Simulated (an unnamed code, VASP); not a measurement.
## Bi in two plane-wave programs

Wanted: the spread between two codes on one cell, functional and k mesh. The cell is taken from a series of runs on this material, whose earlier steps may have relaxed, scaled, displaced or heated it; both programs get it as it stands.

Program: the unnamed code. Level of theory: plane waves, with VASP 6.6.1 beside it; PBE. Results are calculated unless marked as measured.

## 1. Set-up

The cell holds 2 atoms: 2 Bi. Cell: a = 4.340 Å, b = 4.340 Å, c = 27.260 Å, α = 90.0°, β = 90.0°, γ = 120.0°. Vacuum lies along c.

## 2. The unnamed code: zone-centre phonons, PBE

The unnamed code runs on its default PAW (the set named soft_2) files.

Second derivatives magnify differences that forces hide, and they need a tight electronic threshold.

Input file input.yaml:

```yaml
crystal:
  lattice:
    - [4.3403233605, 0.0, 0.0]
    - [-2.1701616802, 3.7588302908, 0.0]
    - [0.0, 0.0, 27.26]
  atoms:
    - { symbol: Bi, position: [0.3333333333, 0.6666666667, 0.3984945174] }
    - { symbol: Bi, position: [0.6666666667, 0.3333333333, 0.3351811979] }
  periodic: [true, true, false]
kpoints:
  mp_grid: { grid: [9, 9, 1] }
hamiltonian:
  xc: pbe
scf:
  occupations: { method: fixed }
output:
  eigenvalues: true
phonons:
  method: dfpt
  dielectric: true
  raman: true
```

Launch:

```console
> dft run input.yaml --threads 8 --pin off --max-ram 14336MiB --backend cpu --events-out ev --progress --plain --runs-dir out
```

Numbers of over 12 decimals in the logs are rounded to 6 here.

The log of the run:

```text
Warning: phonons.dielectric: true without phonons.rigid_motions: the static dielectric tensor ε⁰ will be withheld (ε∞, Z* and the rows of modes are given); for a crystal or a slab, whose only rigid motions are the translations, set phonons.rigid_motions: translations
Warning: crystal.symmetry: narrowed to the stabiliser of the run's FFT grids — unitary ops 12 → 6. A phonons.method: dfpt run fills in the rows of the dynamical matrix that it does not solve by its symmetry operations, which is exact only for operations that map its FFT grids onto themselves: filled in by any other, the frequencies could depend on the order in which like atoms are typed, or, by more than the grids' own error, on where the crystal sits among the grids' points. Excluded: 6 operations. The run can therefore solve more perturbations, solve them on more k-points, or both, and cost more. [rest of the remark cut]
Engine: dft, aarch64-unknown-linux-gnu
Pseudopotentials: kind: paw
Pseudopotential: Bi, paw, valence charge 15, recommended cutoff 420 eV (normal), Bi.paw
Functional definition: PBE
  parameter kappa = 0.804
  parameter beta = 0.066725
  exchange = pbe_x(kappa = kappa, mu = beta*pi^2/3)
  correlation = pbe_c(beta = beta)
Crystal: 2 atoms, lattice volume = 444.734 Å³
Basis set: ecut = 420 eV, 8749 PW (Γ), exchange–correlation on 60×60×384 points (8 copies of the dense FFT grid, shifted against one another)
Bands: 19, of which v1, the nominal top of the filled ones, is band 15 counted from 1 (14 counted from 0)
Symmetry: 12 space group operations
k-points: 25 of 81 (irreducible under 2 space group operations, time reversal used)
Non-local potential: Bi, projectors of the file, l = 0: 2, l = 1: 2, l = 2: 2, l = 3: 2
PAW form: soft (Blöchl's): semilocal exchange-correlation on the pseudo side does not see the compensation charge
PAW one-centre angular grid: Bi, 590 points (default); XC on 64 Gauss nodes
Initial density: superposition of atomic densities (neutral atoms: chi_scale 0, normalization atom), corrected by the library's trained network
Initial wavefunctions: pseudopotential atomic-orbital guess
Functional: x = pbe(κ = 0.804, μ = 0.219515), c = pbe(β = 0.066725)
SCF iter   1: F=—  HF=-24792.880140 eV  |F-HF|=—  |Δ(HF+E_count)|=         —  Δρ=4.59e-4  dr2=1.44e-3  ethr=1.77e-3  ⟨swp⟩=8.1  Hψ=2628  notcnv=0  defer=45
preconditioner: auto → Resta (q_TF=auto, 1.741 Å⁻¹)  ε∞=1.5  [insulator: Δε(μ)=0.594 eV  Ē_g=7.454 eV  n_scr=44 (ndim 8)  ℏωp=5.3 eV  f_vac=0.773  ε∞_Penn≈1.5  vacuum switching on, ρ_ref=4.0e-3 e/Å³]
SCF iter   2: F=—  HF=-24792.882398 eV  |F-HF|=—  |Δ(HF+E_count)|=   2.26e-3  Δρ=2.52e-4  dr2=4.10e-4  ethr=4.79e-6  ⟨swp⟩=5.2  Hψ=1503  notcnv=0  defer=48
SCF iter   3: F=—  HF=-24792.884200 eV  |F-HF|=—  |Δ(HF+E_count)|=   1.80e-3  Δρ=8.32e-5  dr2=8.82e-5  ethr=1.37e-6  ⟨swp⟩=4.1  Hψ=1073  notcnv=0  defer=48
SCF iter   4: F=—  HF=-24792.884186 eV  |F-HF|=—  |Δ(HF+E_count)|=   1.42e-5  Δρ=1.82e-5  dr2=2.79e-6  ethr=2.94e-7  ⟨swp⟩=2.9  Hψ=980  notcnv=0  defer=49
SCF iter   5: F=—  HF=-24792.884324 eV  |F-HF|=—  |Δ(HF+E_count)|=   1.39e-4  Δρ=4.05e-6  dr2=8.37e-8  ethr=9.30e-9  ⟨swp⟩=3.0  Hψ=915  notcnv=0  defer=48
SCF iter   6: F=—  HF=-24792.884325 eV  |F-HF|=—  |Δ(HF+E_count)|=   2.28e-7  Δρ=1.05e-6  dr2=4.03e-9  ethr=2.79e-10  ⟨swp⟩=3.4  Hψ=918  notcnv=0  defer=48
SCF iter   7: F=—  HF=-24792.884325 eV  |F-HF|=—  |Δ(HF+E_count)|=   4.68e-8  Δρ=2.34e-7  dr2=2.20e-10  ethr=1.34e-11  ⟨swp⟩=3.2  Hψ=969  notcnv=0  defer=48
SCF iter   8: F=-24792.884325 eV  HF=-24792.884325 eV  |F-HF|=4.73e-11  |Δ(HF+E_count)|=  5.09e-11  Δρ=5.21e-8  dr2=1.08e-11  ethr=1.00e-12  ⟨swp⟩=25.4  Hψ=5510  notcnv=0
SCF 1 converged in 8 iterations: F = -24792.884325 eV  dr2 = 1.08e-11
  greatest PAW one-centre occupation: 0.987 electrons in one spin orbital (limit 2), on the Bi atom at site 1 (counted from 0), in its partial waves of l = 2
NSCF: frozen V_eff on 2 k-points
DFPT response loops at Γ: preconditioner auto → none (the input reference at scf.mixing.eps_inf says where Resta's filter doesn't serve); β = 0.50; Broyden in place of MSR1
── the response to a field inside a basis, on 14×14×2 k-points: an SCF that follows is theirs, and a resumed run solves both again ──
Bands: 16, of which v1, the nominal top of the filled ones, is band 15 counted from 1 (14 counted from 0)
k-points: 105
Initial density: handed on by an earlier stage of this run
Initial wavefunctions: pseudopotential atomic-orbital guess (no wavefunctions were taken with the density)
Eigensolver: Dense (105 Hₖ)
SCF iter   1: F=—  HF=-24792.884553 eV  |F-HF|=—  |Δ(HF+E_count)|=         —  Δρ=6.08e-5  dr2=2.16e-5  ethr=1.00e-1
preconditioner: auto → Resta (q_TF=auto, 1.741 Å⁻¹)  ε∞=1.9  [insulator: Δε(μ)=0.600 eV  Ē_g=5.341 eV  n_scr=44 (ndim 8)  ℏωp=5.1 eV  f_vac=0.773  ε∞_Penn≈1.9  vacuum switching on, ρ_ref=2.1e-3 e/Å³]
SCF iter   2: F=—  HF=-24792.884551 eV  |F-HF|=—  |Δ(HF+E_count)|=   2.45e-6  Δρ=3.08e-5  dr2=4.84e-6  ethr=7.21e-8
SCF iter   3: F=—  HF=-24792.884551 eV  |F-HF|=—  |Δ(HF+E_count)|=   1.97e-7  Δρ=4.41e-6  dr2=9.40e-8  ethr=1.61e-8
SCF iter   4: F=—  HF=-24792.884551 eV  |F-HF|=—  |Δ(HF+E_count)|=   4.37e-8  Δρ=1.04e-6  dr2=8.40e-9  ethr=3.13e-10
SCF iter   5: F=—  HF=-24792.884551 eV  |F-HF|=—  |Δ(HF+E_count)|=   4.19e-9  Δρ=2.51e-7  dr2=3.09e-10  ethr=2.80e-11
SCF iter   6: F=-24792.884551 eV  HF=-24792.884551 eV  |F-HF|=7.28e-12  |Δ(HF+E_count)|=  3.49e-10  Δρ=8.27e-8  dr2=2.56e-11  ethr=1.03e-12
SCF 1 converged in 6 iterations: F = -24792.884551 eV  dr2 = 2.56e-11
DFPT response loops at Γ: mixed as the last ones told, above
DFPT response loops at Γ: mixed as the last ones told, above
SCF converged after 8 iterations
Free energy (F): -24792.884325 eV
Harris-Foulkes:  -24792.884325 eV  (|F-HF|=4.73e-11)
Internal energy: -24792.884325 eV  (E = F + TS)
E sigma→0 (E₀):  -24792.884325 eV
Fermi energy:    -4.171888 eV
--- Per-component energies (eV) ---
  E_band       = -624.319021
  E_kinetic    = 604.079701
  E_local      = -31481.134121  (includes V_loc(G=0)·N_el)
  E_nonlocal   = 1118.365946
  E_hartree    = 14996.611939
  E_xc         = -301.064325
  E_vxc        = -286.453043  (∫ρ·V_xc dr)
  E_paw        = -21326.627011  (= ΣΔE_a)
  E_vpaw       = -572.400514  (= ΣTr[D̂ρ^β])
  E_aug_tail   = -0.000872  (compensation charges beyond the density's cutoff)
  E_ewald      = 11596.884419
  E_smearing   = -0.000000  (= −TS)
  E_closure    = 0.000000  (closes the sum)
  Σ components = -24792.884325   (vs F -24792.884325, Δ=0.00e0)
--- Band table (eV; the first three rows and the last of 25) ---
  k-point 0: bands = [... 11 lower, -12.5861, -4.9412, -4.1719, -4.1719, -3.5938, -1.6143, -1.6143, -0.3823]
  k-point 1: bands = [... 11 lower, -12.6295, -5.2673, -4.9125, -4.4231, -2.7802, -1.9504, -1.4024, -0.2311]
  k-point 2: bands = [... 11 lower, -12.8001, -6.3583, -4.9641, -4.9091, -3.1317, -1.4433 (-1.4432°), -1.0907, 0.0834]
  k-point 24: bands = [... 11 lower, -13.3817, -6.7019, -6.6691, -5.2848, -2.1096, -2.0929, -1.0343, 1.0007]
  ° read free of the cell's end (the report's vacuum.weakly_bound_levels)
--- Phonons (Γ-DFPT): 4 representative perturbations + reference, on 25 of 81 k-points (Σ response iterations 12) ---
  ASR residual: 2.578e-4 → 0.000e0 eV/Å²; symmetrization residual: 9.677e-5 eV/Å²
  The last average, over the group as it would stand without the narrowing to the FFT grids, took up to 1.776e-15 eV/Å² of the zone centre's force constants
  ASR residual per site (eV/Å²): 2.56e-4 2.58e-4
  Γ frequencies (cm⁻¹): 0.00 0.00 0.00 111.79 111.79 139.71
  ε∞ (high-frequency dielectric tensor):
        5.084274     0.000000     0.000000
        0.000000     5.084274     0.000000
        0.000000     0.000000     1.174446
  α∞ (the layer's polarisability for a field applied outside it; Å, Gaussian; ε∞ is over the cell's 27.260 Å):
        8.859942     0.000000     0.000000
        0.000000     8.859942     0.000000
        0.000000     0.000000     0.378422
  ε⁰ (static dielectric tensor): not given — the deck does not say what the cell's rigid motions are, and on a molecule in a box or a wire the rigid rotations would enter the sum over the modes at Γ. For a crystal or a slab, whose only rigid motions are the translations, set phonons.rigid_motions: translations.
  Born effective charges Z* (e; rows j = field, columns β = displacement):
    site 0:
         0.00000    0.00000    0.00000
        -0.00000   -0.00000    0.00000
         0.00000    0.00000    0.00000
    site 1:
        -0.00000    0.00000    0.00000
         0.00000    0.00000   -0.00000
         0.00000   -0.00000    0.00000
  Z* charge neutrality: 8.446e-3 e pre-enforcement
  solved inside a basis spanned on kpoints, on 14×14×2 k-points transformed towards the longest dipole: ε∞ is read to err by 1.9e-2, Z* by 2.1e-2 e (field_mesh: kpoints solves on kpoints)
  Raman tensors (in the event stream and the table raman_tensors.tsv): an entry may err by 1.6e0 Å², one of the second-order susceptibility by 2.4e-19 pm/V (basis, points and sum rule); their sum over the sites missed zero by 2.842e-14 Å² ahead of its enforcement
  optical modes at Γ without the LO–TO term, one row a degenerate level:
      ω (cm⁻¹)  modes    IR ((D/Å)²/amu)  static Raman (Å⁴/amu)  depolarisation
        111.79      2             0.0000             23374.1181           0.750
        139.71      1             0.0000              3784.9044           0.122
```

Run time: 4.8 min. Hardware: 8 threads of Arm Neoverse V1, shared host.

The column dr2 measures how far the density is from self-consistency, as an energy; F and HF (Harris–Foulkes) agree once it is small.

(Continued in part 2 of 2.)

[Lines on the potential files, build, host, timing and source positions are cut from VASP's logs without a mark.]

[Logs are printed without paths, hosts, clocks, repeated set-up lines and the standing remarks that a program may print on its own settings, such as how far it seeks lower states.]

[Hosts, paths, dates, database ids (printed as entryN), source tags and the programs' standing remarks are cut or masked in the printed files.]

[VASP runs that did not converge can be left out without a line of their own.]
